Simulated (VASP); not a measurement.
**Absorption of GaAs from time-dependent hybrids**

Aim: the absorption of GaAs from time-dependent DFT with and without exact exchange. The cell is of the zinc-blende type, one of the forms listed for this formula. The start is a cell from a database of measured crystal structures.

Calculated with VASP 6.6.1; LDA; plane waves and PAW (As, Ga_d), in the first sound run; inputs show where later runs differ.

### Step 1. The structure

Symmetry: F-43m, No. 216, cubic system. The conventional cell has a = 5.654 Å, b = 5.654 Å, c = 5.654 Å, α = 90.00°, β = 90.00°, γ = 90.00°. Nearest to As lie 4 Ga at 2.45 Å. Ga has 4 As at 2.45 Å nearest. Farther neighbours are not listed.

### Step 2. Ground state at LDA

Many-body steps start from the orbitals of a self-consistent run, here LDA. A small SIGMA keeps every occupation at zero or full.

File INCAR:

```
SYSTEM = GaAs
PREC = Accurate
ENCUT = 300
EDIFF = 1E-08
NELM = 100
ISMEAR = 0
SIGMA = 0.01
LREAL = .FALSE.
ALGO = Normal
GGA = CA
NBANDS = 15
LORBIT = 11
LWAVE = .TRUE.
LCHARG = .FALSE.
KPAR = 8
```

File POSCAR:

```
GaAs
1.0
    0.0000000000      2.8268500000      2.8268500000
    2.8268500000      0.0000000000      2.8268500000
    2.8268500000      2.8268500000      0.0000000000
As Ga
1 1
Direct
    0.7500000000      0.7500000000      0.7500000000
    0.0000000000      0.0000000000      0.0000000000
```

File KPOINTS:

```
Automatic mesh
0
Gamma
6 6 6
0 0 0
```

PAW data sets: As and Ga_d (PBE family, release 64).

Started as:

```console
mpirun -np 8 vasp_std
```

The log of the run:

```text
[banner, memory and clock lines left out]
running    8 mpi-ranks, on    1 nodes
 distrk:  each k-point on    1 cores,    8 groups
 distr:  one band on    1 cores,    1 groups

 POSCAR found type information on POSCAR AsGa
 POSCAR found :  2 types and       2 ions
|                                                                             |
|           W    W    AA    RRRRR   N    N  II  N    N   GGGG   !!!           |
|           W    W   A  A   R    R  NN   N  II  NN   N  G    G  !!!           |
|           W    W  A    A  R    R  N N  N  II  N N  N  G       !!!           |
|           W WW W  AAAAAA  RRRRR   N  N N  II  N  N N  G  GGG   !            |
|           WW  WW  A    A  R   R   N   NN  II  N   NN  G    G                |
|           W    W  A    A  R    R  N    N  II  N    N   GGGG   !!!           |
|                                                                             |
|     For optimal performance we recommend to set                             |
|       NCORE = 2 up to number-of-cores-per-socket                            |
|     NCORE specifies how many cores store one orbital (NPAR=cpu/NCORE).      |
|     This setting can greatly improve the performance of VASP for DFT.       |
|     The default, NCORE=1 might be grossly inefficient on modern             |
|     multi-core architectures or massively parallel machines. Do your        |
|     Unfortunately you need to use the default for GW and RPA                |
|     calculations (for HF NCORE is supported but not extensively tested      |
|     yet).                                                                   |
|                                                                             |

|                                                                             |
|               ----> ADVICE to this user running VASP <----                  |
|                                                                             |
|     You enforced a specific xc type in the INCAR file but a different       |
|     [... a line on the potential file left out ...]
|     I HOPE YOU KNOW WHAT YOU ARE DOING!                                     |
|                                                                             |

 LDA part: xc-table for (Slater(with rela. corr.)+CA(PZ))
 , standard interpolation
 POSCAR, INCAR and KPOINTS ok, starting setup
 FFT: planning ... GRIDC
 FFT: planning ... GRID_SOFT
 FFT: planning ... GRID
 WAVECAR not read
 entering main loop
       N       E                     dE             d eps       ncg     rms          rms(c)
DAV:   1     0.672423182600E+02    0.67242E+02   -0.69001E+03   480   0.126E+03
DAV:   2    -0.474070591434E+01   -0.71983E+02   -0.69017E+02   543   0.244E+02
DAV:   3    -0.983808397365E+01   -0.50974E+01   -0.50855E+01   564   0.586E+01
DAV:   4    -0.991080796518E+01   -0.72724E-01   -0.72718E-01   585   0.809E+00
DAV:   5    -0.991185275026E+01   -0.10448E-02   -0.10448E-02   592   0.811E-01    0.297E+00
DAV:   6    -0.970136990395E+01    0.21048E+00   -0.29126E-01   734   0.106E+01    0.171E+00
DAV:   7    -0.965945065100E+01    0.41919E-01   -0.67299E-02   694   0.214E+00    0.545E-01
DAV:   8    -0.965563421204E+01    0.38164E-02   -0.10573E-02   578   0.115E+00    0.106E-01
DAV:   9    -0.965561539754E+01    0.18814E-04   -0.72419E-04   614   0.346E-01    0.382E-02
DAV:  10    -0.965562456131E+01   -0.91638E-05   -0.43841E-05   710   0.660E-02    0.200E-02
DAV:  11    -0.965563045353E+01   -0.58922E-05   -0.68255E-06   544   0.391E-02    0.275E-03
DAV:  12    -0.965563035107E+01    0.10247E-06   -0.49463E-07   680   0.987E-03    0.185E-03
DAV:  13    -0.965563035514E+01   -0.40786E-08   -0.65359E-08   606   0.224E-03
   1 F= -.96556304E+01 E0= -.96556304E+01  d E =-.707953E-17
 writing wavefunctions
```

Wall time 1.6 s (8 MPI ranks of Intel Xeon 6975P-C (Granite Rapids), shared host); peak memory 0.95 GiB; 6.5 s of CPU time.

Lines that name or quote the potential files are left out of all logs, and their timing lines are given in words.

OUTCAR, selected parts (step 2):

```text
ion  position               nearest neighbor table
   1  0.750  0.750  0.750-   2 2.45   2 2.45   2 2.45   2 2.45
   2  0.000  0.000  0.000-   1 2.45   1 2.45   1 2.45   1 2.45

  LATTYP: Found a face centered cubic cell.
 ALAT       =     5.6537000000

 Subroutine GETGRP returns: Found 24 space group operations
 (whereof 24 operations were pure point group operations)

The static configuration has the point symmetry T_d .

 Found     16 irreducible k-points:

   k-points           NKPTS =     16   k-points in BZ     NKDIM =     16   number of bands    NBANDS=     15

   dimension x,y,z NGX =    24 NGY =   24 NGZ =   24
   dimension x,y,z NGXF=    48 NGYF=   48 NGZF=   48

   ENCUT  =  300.0 eV  22.05 Ry    4.70 a.u.   5.65  5.65  5.65*2*pi/ulx,y,z

   NELECT =      18.0000    total number of electrons

 k-points in reciprocal lattice and weights: Automatic mesh
   0.00000000  0.00000000  0.00000000       0.005
   0.16666667  0.00000000  0.00000000       0.037
   0.33333333  0.00000000  0.00000000       0.037
   0.50000000  0.00000000  0.00000000       0.019
   0.16666667  0.16666667  0.00000000       0.028
   0.33333333  0.16666667  0.00000000       0.111
   0.50000000  0.16666667  0.00000000       0.111
  -0.33333333  0.16666667  0.00000000       0.111
  -0.16666667  0.16666667  0.00000000       0.056
[...]
-0.33333333  0.33333333  0.16666667       0.111
  -0.33333333  0.50000000  0.16666667       0.056

 average (electrostatic) potential at core
       1 -50.1279       2 -66.0480

 E-fermi :   3.7076

 k-point     1 :       0.0000    0.0000    0.0000
  band No.  band energies     occupation
    ...
      5     -11.0949      2.00000
      6      -9.1208      2.00000
      7       3.6528      2.00000
      8       3.6528      2.00000
      9       3.6528      2.00000
     10       3.9873      0.00000
     11       7.3117      0.00000
     12       7.3117      0.00000
     13       7.3117      0.00000
     14      10.9845      0.00000
    ...

 k-point     2 :       0.1667    0.0000    0.0000
  band No.  band energies     occupation
    ...
      5     -11.0951      2.00000
      6      -8.7990      2.00000
      7       0.8772      2.00000
      8       3.2664      2.00000
      9       3.2664      2.00000
     10       5.1549      0.00000
     11       7.8621      0.00000
     12       7.8621      0.00000
     13       8.2239      0.00000
     14      12.3730      0.00000
    ...

 k-point     3 :       0.3333    0.0000    0.0000
  band No.  band energies     occupation
    ...
      5     -11.0933      2.00000
      6      -7.9671      2.00000
      7      -1.7923      2.00000
      8       2.7155      2.00000
      9       2.7155      2.00000
     10       4.7282      0.00000
     11       8.2827      0.00000
     12       8.2827      0.00000
     13      10.7476      0.00000
     14      12.2050      0.00000
    ...

  Total       -0.4589564     -0.4589564     -0.4589564      0.0000000      0.0000000      0.0000000
  in kB      -16.2758533    -16.2758533    -16.2758533      0.0000000      0.0000000      0.0000000
  external PRESSURE =     -16.2758533 kB  Pullay stress =       0.0000000 kB

  energy-cutoff  :      300.00
  volume of cell :       45.18
      direct lattice vectors                 reciprocal lattice vectors
     0.000000000  2.826850000  2.826850000    -0.176875321  0.176875321  0.176875321
     2.826850000  0.000000000  2.826850000     0.176875321 -0.176875321  0.176875321
     2.826850000  2.826850000  0.000000000     0.176875321  0.176875321 -0.176875321

 POSITION                                       TOTAL-FORCE (eV/Angst)
 -----------------------------------------------------------------------------------
      4.24027      4.24027      4.24027        -0.000000     -0.000000     -0.000000
      0.00000      0.00000      0.00000         0.000000      0.000000      0.000000
 -----------------------------------------------------------------------------------
    total drift:                               -0.000003     -0.000003     -0.000003

  FREE ENERGIE OF THE ION-ELECTRON SYSTEM (eV)
  ---------------------------------------------------
  free  energy   TOTEN  =        -9.6556303551 eV

  energy  without entropy=       -9.6556303551  energy(sigma->0) =       -9.65563036

 total charge
# of ion       s       p       d       tot
------------------------------------------
    1        1.217   1.595   0.031   2.843
    2        0.885   0.802   9.993  11.681
--------------------------------------------------
tot          2.102   2.397  10.024  14.524

[... 3 further parts left out ...]
```

The gap is read on the k-mesh alone, so it is an upper bound where the band edges lie off the mesh. The PAW data sets were made with PBE, though LDA sets exist; this is a small mismatch.

This step gave:

- free energy (TOTEN): -9.656 eV
- Fermi energy: 3.708 eV
- pressure: -1.628 GPa
- gap on the k-mesh: 0.3345 eV
- least direct gap on the k-mesh: 0.3345 eV

### Step 3. Empty bands, functional LDA

ALGO = Exact diagonalises the converged Hamiltonian in one step, and LOPTICS writes the k-derivatives of the orbitals (WAVEDER), which give the transition dipoles.

File INCAR:

```
SYSTEM = GaAs
PREC = Accurate
ENCUT = 300
ISMEAR = 0
SIGMA = 0.01
LREAL = .FALSE.
GGA = CA
NBANDS = 32
ALGO = Exact
NELM = 1
LWAVE = .TRUE.
LCHARG = .FALSE.
LOPTICS = .TRUE.
NEDOS = 1000
CSHIFT = 0.1
```

POSCAR is that of step 2.

KPOINTS is that of step 2.

Started as:

```console
mpirun -np 8 vasp_std
```

The log of the run:

```text
[banner, memory and clock lines left out]
running    8 mpi-ranks, on    1 nodes
 distrk:  each k-point on    8 cores,    1 groups
 distr:  one band on    1 cores,    8 groups

 POSCAR found type information on POSCAR AsGa
 POSCAR found :  2 types and       2 ions
 [... a notice as in an earlier step ...]

 [... a notice as in an earlier step ...]

 LDA part: xc-table for (Slater(with rela. corr.)+CA(PZ))
 , standard interpolation
 found WAVECAR, reading the header
  number of bands has changed, file:    15 present:    32
  trying to continue reading WAVECAR, but it might fail
 POSCAR, INCAR and KPOINTS ok, starting setup
 FFT: planning ... GRIDC
 FFT: planning ... GRID_SOFT
 FFT: planning ... GRID
 reading WAVECAR
 random initialization beyond band           15
 the WAVECAR file was read successfully
 initial charge from wavefunction
 entering main loop
       N       E                     dE             d eps       ncg     rms          rms(c)
DIA:   1    -0.965563035429E+01   -0.96556E+01    0.00000E+00     0   0.000E+00
   1 F= -.96556304E+01 E0= -.96556304E+01  d E =-.508465E-31
 writing wavefunctions
 optical routines
 imaginary and real dielectric function
 recalculating local potential from charge density
 direction            1
 direction            2
 direction            3
```

Elapsed: 2.6 s, on 8 MPI ranks; peak memory 0.91 GiB.

Parts of OUTCAR (step 3):

```text
The static configuration has the point symmetry T_d .

 Found     16 irreducible k-points:

   k-points           NKPTS =     16   k-points in BZ     NKDIM =     16   number of bands    NBANDS=     32

   NELECT =      18.0000    total number of electrons

 E-fermi :   3.7319

 k-point     1 :       0.0000    0.0000    0.0000
  band No.  band energies     occupation
    ...
      5     -11.0949      2.00000
      6      -9.1208      2.00000
      7       3.6528      2.00000
      8       3.6528      2.00000
      9       3.6528      2.00000
     10       3.9873      0.00000
     11       7.3117      0.00000
     12       7.3117      0.00000
     13       7.3117      0.00000
     14      10.9846      0.00000
    ...

 k-point     2 :       0.1667    0.0000    0.0000
  band No.  band energies     occupation
    ...
      5     -11.0951      2.00000
      6      -8.7990      2.00000
      7       0.8772      2.00000
      8       3.2664      2.00000
      9       3.2664      2.00000
     10       5.1549      0.00000
     11       7.8620      0.00000
     12       7.8621      0.00000
     13       8.2239      0.00000
     14      12.3730      0.00000
    ...

  Total       -0.4588018     -0.4588018     -0.4588018      0.0000000      0.0000000     -0.0000000
  in kB      -16.2703687    -16.2703687    -16.2703687      0.0000000      0.0000000     -0.0000000
  external PRESSURE =     -16.2703687 kB  Pullay stress =       0.0000000 kB

 POSITION                                       TOTAL-FORCE (eV/Angst)
 -----------------------------------------------------------------------------------
      4.24027      4.24027      4.24027         0.000000     -0.000000     -0.000000
      0.00000      0.00000      0.00000        -0.000000      0.000000      0.000000
 -----------------------------------------------------------------------------------
    total drift:                               -0.000003     -0.000003     -0.000003

  FREE ENERGIE OF THE ION-ELECTRON SYSTEM (eV)
  ---------------------------------------------------
  free  energy   TOTEN  =        -9.6556303543 eV

  energy  without entropy=       -9.6556303543  energy(sigma->0) =       -9.65563035

 plasma frequency squared (from intraband transitions) (eV^2)
  --------------------------------------------------------------------------------------
       0.000       0.000      -0.000
      -0.000       0.000       0.000
      -0.000       0.000       0.000

[... 10 parts as in an earlier step ...]

[... 2 further parts left out ...]
```

WAVECAR now holds 32 bands for 18 electrons. Its independent-particle dielectric tensor has xx, yy, zz = 133.7, 133.7, 133.7 on this mesh, which isn't tested for convergence in mesh or bands and lacks local fields. A value this large is set by the few k points at the smallest gap, and it enters the screening of any GW step.

[end of part 1 of 3]

[Lines on the potential files, build, host, timing and source positions are cut from VASP's logs without a mark.]

[Logs are printed without paths, hosts, clocks, repeated set-up lines and the standing remarks that a program may print on its own settings, such as how far it seeks lower states.]

[Hosts, paths, dates, database ids (printed as entryN), source tags and the programs' standing remarks are cut or masked in the printed files.]

[Pressures printed for these runs are not shown converged in the cutoff: they can be off by several GPa and have the wrong sign.]

[In band tables of VASP the shares of atoms and orbitals are scaled to a sum of 1 inside the atoms' spheres.]
